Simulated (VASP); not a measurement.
# CeGa2Au2 (I4/mmm) in VASP: single point with PBE

Aim: the single point of CeGa2Au2 with PBE.

Program: VASP 6.6.1. These are calculated values, not measurements. Logs are shortened: lines on timing, memory, paths and dates and some standing lists are left out, and cuts for length are marked.

### 1 Starting point

It takes space group I4/mmm (No. 139, tetragonal). The conventional cell has a = 4.464 Å, b = 4.464 Å, c = 10.567 Å, α = 90.00°, β = 90.00°, γ = 90.00°. Au (site symmetry -4m2) has 4 Ga at 2.63 Å as nearest neighbours. Ga (site symmetry 4mm) has 1 Ga at 2.49 Å and 4 Au at 2.63 Å as nearest neighbours. Ce (site symmetry 4/mmm) has 8 Ga at 3.39 Å and 8 Au at 3.46 Å as nearest neighbours.

The cell was built by a generator and needn't be a form met in nature.

### 2 Single point, PBE

INCAR reads:

```
PREC = Accurate
ENCUT = 520
EDIFF = 1E-6
ISMEAR = -1
SIGMA = 0.1
LREAL = F
LASPH = T
NELM = 100
ALGO = Fast
ISIF = 2
LWAVE = F
LCHARG = F
GGA = PE
NBANDS = 38
```

KPOINTS reads:

```
regular mesh
0
Gamma
  6 6 6
```

POSCAR reads:

```
CeGa2Au2
1.0
    0.0000000000      4.4643540000      0.0000000000
    4.4643540000      0.0000000000      0.0000000000
    2.2321770000      2.2321770000     -5.2837480000
Au Ga Ce
2 2 1
Direct
    0.7500000000      0.2500000000      0.5000000000
    0.2500000000      0.7500000000      0.5000000000
    0.3822439093      0.3822439093      0.2355121813
    0.6177560907      0.6177560907      0.7644878187
    0.0000000000      0.0000000000      0.0000000000
```

Potentials or basis: VASP PAW PBE potentials, release 64 (Au, Ga_d, Ce).

Command:

```
$ cat potpaw_PBE.64/Au/POTCAR potpaw_PBE.64/Ga_d/POTCAR potpaw_PBE.64/Ce/POTCAR > POTCAR
$ mpirun -np 1 vasp_std > vasp.out
```

OUTCAR:

```text
PREC = Accurate
   ENCUT = 520
   EDIFF = 1E-6
   ISMEAR = -1
   LREAL = F
   LASPH = T
   NELM = 100
   ISIF = 2
   GGA = PE

 ion  position               nearest neighbor table
   1  0.750  0.250  0.500-   3 2.63   4 2.63   4 2.63   3 2.63   2 3.16   2 3.16   2 3.16   2 3.16

   2  0.250  0.750  0.500-   3 2.63   4 2.63   4 2.63   3 2.63   1 3.16   1 3.16   1 3.16   1 3.16

   3  0.382  0.382  0.236-   4 2.49   2 2.63   1 2.63   2 2.63   1 2.63
   4  0.618  0.618  0.764-   3 2.49   1 2.63   2 2.63   2 2.63   1 2.63
   5  0.000  0.000  0.000-

  LATTYP: Found a body centered tetragonal cell.
 ALAT       =     4.4643540000
 C/A-ratio  =     2.3670828971

  Lattice vectors:

 A1 = (  -2.2321770000,   2.2321770000,   5.2837480000)
 A2 = (   2.2321770000,  -2.2321770000,   5.2837480000)
 A3 = (   2.2321770000,   2.2321770000,  -5.2837480000)

Analysis of symmetry for initial positions (statically):
=====================================================================
 Subroutine PRICEL returns:
 Original cell was already a primitive cell.

 Routine SETGRP: Setting up the symmetry group for a
 body centered tetragonal supercell.

 Subroutine GETGRP returns: Found 16 space group operations
 (whereof 16 operations were pure point group operations)
 out of a pool of 16 trial point group operations.

The static configuration has the point symmetry D_4h.

Analysis of symmetry for dynamics (positions and initial velocities):
=====================================================================
 Subroutine PRICEL returns:
 Original cell was already a primitive cell.

 Routine SETGRP: Setting up the symmetry group for a
 body centered tetragonal supercell.

 Subroutine GETGRP returns: Found 16 space group operations
 (whereof 16 operations were pure point group operations)
 out of a pool of 16 trial point group operations.

The dynamic configuration has the point symmetry D_4h.

 Subroutine INISYM returns: Found 16 space group operations
 (whereof 16 operations are pure point group operations),
 and found     1 'primitive' translations

----------------------------------------------------------------------------------------

                                     Primitive cell

  volume of cell :     105.3075

  direct lattice vectors                    reciprocal lattice vectors
     0.000000000  4.464354000  0.000000000     0.000000000  0.223996574  0.094629797
     4.464354000  0.000000000  0.000000000     0.223996574  0.000000000  0.094629797
     2.232177000  2.232177000 -5.283748000     0.000000000  0.000000000 -0.189259594

  length of vectors
     4.464354000  4.464354000  6.154934707     0.243165095  0.243165095  0.189259594

  position of ions in fractional coordinates (direct lattice)
     0.750000000  0.250000000  0.500000000
     0.250000000  0.750000000  0.500000000
     0.382243909  0.382243909  0.235512181
     0.617756091  0.617756091  0.764487819
     0.000000000  0.000000000  0.000000000

  ion indices of the primitive-cell ions
   primitive index   ion index
                 1           1
                 2           2
                 3           3
                 4           4
                 5           5

----------------------------------------------------------------------------------------

 KPOINTS: regular mesh

Automatic generation of k-mesh.
 Grid dimensions read from file:
 generate k-points for:    6    6    6

 Generating k-lattice:

  Cartesian coordinates                     Fractional coordinates (reciprocal lattice)
     0.000000000  0.037332762  0.015771633     0.166666667  0.000000000 -0.000000000
     0.037332762  0.000000000  0.015771633     0.000000000  0.166666667 -0.000000000
     0.000000000  0.000000000 -0.031543266     0.000000000  0.000000000  0.166666667

  Length of vectors
     0.040527516  0.040527516  0.031543266

  Shift w.r.t. Gamma in fractional coordinates (k-lattice)
     0.000000000  0.000000000  0.000000000

 Subroutine IBZKPT returns following result:
 ===========================================

 Found     30 irreducible k-points:

 Following reciprocal coordinates:
            Coordinates               Weight
  0.000000  0.000000  0.000000      1.000000
  0.166667  0.000000  0.000000      8.000000
  0.333333  0.000000  0.000000      8.000000
  0.500000  0.000000  0.000000      4.000000
  0.166667  0.166667  0.000000      8.000000
  0.333333  0.166667  0.000000     16.000000
[... 16 lines left out ...]
 -0.333333 -0.333333  0.166667      4.000000
 -0.166667 -0.333333  0.166667     16.000000
 [... further k-points ...]
   k-points           NKPTS =     30   k-points in BZ     NKDIM =     30   number of bands    NBANDS=     38
   number of dos      NEDOS =    301   number of ions     NIONS =      5
   total plane-waves  NPLWV =  62208
   dimension x,y,z NGX =    36 NGY =   36 NGZ =   48
   dimension x,y,z NGXF=    72 NGYF=   72 NGZF=   96
   ions per type =               2   2   1
   NGX,Y,Z   is equivalent  to a cutoff of  13.41, 13.41, 12.96 a.u.
   NGXF,Y,Z  is equivalent  to a cutoff of  26.81, 26.81, 25.93 a.u.
 SYSTEM =  unknown system
   PREC   = accura    normal or accurate (medium, high low for compatibility)
   ISTART =      0    job   : 0-new  1-cont  2-samecut
   ICHARG =      2    charge: 1-file 2-atom 10-const
   ISPIN  =      1    spin polarized calculation?
   LNONCOLLINEAR =      F non collinear calculations
   LSORBIT =      F    spin-orbit coupling
   LASPH  =      T    aspherical Exc in radial PAW
   ENCUT  =  520.0 eV  38.22 Ry    6.18 a.u.   8.30  8.30 11.44*2*pi/ulx,y,z
   NELM   =    100;   NELMIN=  2; NELMDL= -5     # of ELM steps
   EDIFF  = 0.1E-05   stopping-criterion for ELM
   LREAL  =      F    real-space projection
   EDIFFG = 0.1E-04   stopping-criterion for IOM
   NSW    =      0    number of steps for IOM
   IBRION =     -1    ionic relax: 0-MD 1-quasi-New 2-CG
   NFREE  =      0    steps in history (QN), initial steepest desc. (CG)
   ISIF   =      2    stress and relaxation
   ISYM   =      2    0-nonsym 1-usesym 2-fastsym
   POTIM  = 0.5000    time-step for ionic-motion
   TEBEG  =    0.0;   TEEND  =   0.0 temperature during run
   PSTRESS=    0.0 pullay stress
   NELECT =      60.0000    total number of electrons
   NUPDOWN=      -1.0000    fix difference up-down
   EMIN   =  10.00;   EMAX   =-10.00  energy-range for DOS
   EFERMI =   0.00;   METHOD = LEGACY
   ISMEAR =    -1;   SIGMA  =   0.10  broadening in eV -4-tet -1-fermi 0-gaus
   EFERMI_NEDOS =   21; number of points for ismear=-14 and -15
   IALGO  =     68    algorithm
   IMIX   =      4    mixing-type and parameters
     AMIX     =   0.40;   BMIX     =  1.00
     AMIX_MAG =   1.60;   BMIX_MAG =  1.00
  volume/ion in A,a.u.               =      21.06       142.13
  Fermi-wavevector in a.u.,A,eV,Ry     =   1.357184  2.564706 25.061237  1.841949
  Thomas-Fermi vector in A             =   2.484124
   LORBIT       =      0    0 simple, 1 ext, 2 COOP (PROOUT), +10 PAW based schemes
   GGA     = PE    functional components
   LHFCALC =     F    Hartree Fock is set to
   AEXX    =    0.0000 exact exchange contribution
   IVDW    =     0    specifies the selected vdW correction
   LEPSILON=     F    determine dielectric tensor
   LRPA    =     F    only Hartree local field effects (RPA)
 non-spin polarized calculation
 RMM-DIIS sequential band-by-band and
  energy-cutoff  :      520.00
  volume of cell :      105.31
 maximum number of plane-waves:      2859
 NGX is ok and might be reduce to    36
   NGX = 17   NGY = 17   NGZ = 23

 number of electron      60.0000007 magnetization

 Free energy of the ion-electron system (eV)
  ---------------------------------------------------
  ext. energy  EPLUGINS =         0.00000000
  ---------------------------------------------------
  free energy    TOTEN  =       -21.13075318 eV

  energy without entropy =      -20.83605822  energy(sigma->0) =      -20.98340570

 E-fermi :   7.2298     XC(G=0): -11.2599

 val. band max:        7.2026325821   @ k =   0.3333   0.3333   0.0000
 cond. band min:       7.2452165821   @ k =  -0.1667   0.1667   0.0000
 fundamental gap:      0.0425840001
 Fermi energy:         7.2297817069

 k-point     1 :       0.0000    0.0000    0.0000
  band No.  band energies     occupation
      1     -27.5751      2.00000
      2     -10.3877      2.00000
      3     -10.2885      2.00000
      4     -10.2885      2.00000
      5      -7.5908      2.00000
      6      -7.4634      2.00000
[... 30 lines left out ...]
     37       7.6510      0.02919
     38       9.8343      0.00000

 k-point     2 :       0.1667    0.0000    0.0000
  band No.  band energies     occupation
      1     -27.5737      2.00000
      2     -10.3858      2.00000
      3     -10.3285      2.00000
      4     -10.2862      2.00000
      5      -7.5904      2.00000
      6      -7.4687      2.00000
[... 30 lines left out ...]
     37       7.6803      0.02187
     38       8.7658      0.00000

 k-point     3 :       0.3333    0.0000    0.0000
  band No.  band energies     occupation
      1     -27.5706      2.00000
      2     -10.4076      2.00000
      3     -10.3798      2.00000
      4     -10.2813      2.00000
      5      -7.5891      2.00000
      6      -7.4798      2.00000
[... 30 lines left out ...]
     37       7.8749      0.00315
     38       8.7313      0.00000

 k-point     4 :       0.5000    0.0000    0.0000
  band No.  band energies     occupation
      1     -27.5692      2.00000
      2     -10.4446      2.00000
      3     -10.3777      2.00000
      4     -10.2788      2.00000
      5      -7.5883      2.00000
      6      -7.4855      2.00000
[... 30 lines left out ...]
     37       8.6388      0.00000
     38       9.6773      0.00000
[... 703 lines left out ...]
      4     -10.3124      2.00000
      5      -7.5886      2.00000
      6      -7.4858      2.00000
[... 30 lines left out ...]
     37       7.7542      0.01051
     38       8.1584      0.00019

 k-point    23 :      -0.3333   -0.3333    0.1667
  band No.  band energies     occupation
      1     -27.5664      2.00000
      2     -10.3852      2.00000
      3     -10.3845      2.00000
      4     -10.3771      2.00000
      5      -7.5887      2.00000
      6      -7.4823      2.00000
[... 30 lines left out ...]
     37       7.7579      0.01012
     38       7.7831      0.00788

 k-point    24 :      -0.1667   -0.3333    0.1667
  band No.  band energies     occupation
      1     -27.5691      2.00000
      2     -10.3986      2.00000
      3     -10.3863      2.00000
      4     -10.3154      2.00000
      5      -7.5897      2.00000
      6      -7.4807      2.00000
[... 30 lines left out ...]
     37       8.2854      0.00005
     38       8.7253      0.00000

 [... further k-points ...]

------------------------ aborting loop because EDIFF is reached ----------------------------------------

  FORCE on cell =-STRESS in cart. coord.  units (eV):
  Direction    XX          YY          ZZ          XY          YZ          ZX
  --------------------------------------------------------------------------------------
  -------------------------------------------------------------------------------------
  Total       -0.8116637     -0.8116637     -1.6667409      0.0000000      0.0000000      0.0000000
  in kB      -12.3488746    -12.3488746    -25.3582531      0.0000000      0.0000000      0.0000000
  external PRESSURE =     -16.6853341 kB  Pullay stress =       0.0000000 kB

 VOLUME and BASIS-vectors are now :
 -----------------------------------------------------------------------------
  energy-cutoff  :      520.00
  volume of cell :      105.31
      direct lattice vectors                 reciprocal lattice vectors
     0.000000000  4.464354000  0.000000000     0.000000000  0.223996574  0.094629797
     4.464354000  0.000000000  0.000000000     0.223996574  0.000000000  0.094629797
     2.232177000  2.232177000 -5.283748000     0.000000000  0.000000000 -0.189259594

 POSITION                                       TOTAL-FORCE (eV/Angst)
 -----------------------------------------------------------------------------------
      2.23218      4.46435     -2.64187        -0.000000     -0.000000      0.000000
      4.46435      2.23218     -2.64187         0.000000      0.000000      0.000000
      2.23218      2.23218     -1.24439         0.000000     -0.000000      0.000929
      4.46435      4.46435     -4.03936         0.000000     -0.000000     -0.000929
      0.00000      0.00000      0.00000         0.000000     -0.000000      0.000000
 -----------------------------------------------------------------------------------
    total drift:                               -0.000000      0.000000     -0.000000

  FREE ENERGIE OF THE ION-ELECTRON SYSTEM (eV)
  ---------------------------------------------------
  free  energy   TOTEN  =       -21.1307531798 eV

  energy  without entropy=      -20.8360582212  energy(sigma->0) =      -20.98340570
```

Wall time 9.2 min (1 thread of AMD EPYC 7R13 (Zen 3), shared host); peak memory 0.3 GiB.

Results:

- Free energy: -21.1308 eV
- Pressure: -1.7 GPa
- Band gap on the k mesh: none (metal or under the smearing width)

Stress tensor (GPa, compression positive):
```
-1.23  0.00  0.00
 0.00 -1.23  0.00
 0.00  0.00 -2.54
```

Caveat: without U or exact exchange the f levels are misplaced, which can close gaps and shift moments and volumes. Spin polarisation is off, so any magnetic state and its effect on volume and gap are missing.
